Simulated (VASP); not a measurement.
VASP runs on Sn (beta) share one base input (PBE GGA, plane waves, VASP's PBE PAW potentials (set 64)) and change the settings named in each case.

**POSCAR**
```
Sn
5.99860
 -0.5000000000   0.4717100657   0.2587767146
  0.5000000000  -0.4717100657   0.2587767146
  0.5000000000   0.4717100657  -0.2587767146
Sn
2
Direct
  0.2500000000   0.7500000000   0.5000000000
  0.0000000000   0.0092900000   0.0092900000
```

INCAR:
```
ALGO=Normal
EDIFF=1E-6
ENCUT=400
GGA=PE
ISIF=2
ISMEAR=1
LASPH=T
LCHARG=F
LMAXMIX=4
LREAL=F
LWAVE=F
NELM=100
PREC=Accurate
SIGMA=0.1
SYSTEM=Sn
```

### KPOINTS
```
Automatic mesh
0
Gamma
12 12 12
0 0 0
```

POTCAR, in this order: Sn_d (PBE.64 set). Program: vasp_std.

| change | E(σ→0) (eV/atom) | pressure (GPa) | largest force (eV/Å) |
|---|---|---|---|
| base run | -3.7611 | 4.51 | 0.214 |
| IVDW = 11 | -3.9702 | 3.41 | 0.217 |
| AGGAC = 0.0, GGA = BO, LUSE_VDW = .TRUE., PARAM1 = 0.1833333333, PARAM2 = 0.22 | -0.4950 | 4.77 | 0.216 |
| IVDW = 12 | -4.1624 | [?] | 0.214 |
| GGA = AM | -3.9522 | [?] | [?] |

Fill in the missing entries.

- IVDW = 12, pressure (GPa): 2.08
- GGA = AM, pressure (GPa): 1.33
- GGA = AM, largest force (eV/Å): 0.198

Energies of different potentials or functionals have different zeros. Unless said otherwise, spin-orbit coupling is left out, though it shifts the bands of the heavy elements here.

Left out are runs that ran out of time, are held back, or changed the cell or the kind of run, fixed moments of cells without a moment, rows past the twelfth, gaps on odd meshes, pressures of charged cells and columns that move by less than the noise.

The crystal is a distorted form of beta-Sn: the tetragonal cell is strained to orthorhombic and one atom is moved off its ideal site, which lowers the symmetry to C2/m. The forces come from both the strain and this displacement, since they vanish by symmetry in ideal beta-Sn. Neither cell nor atoms were relaxed.
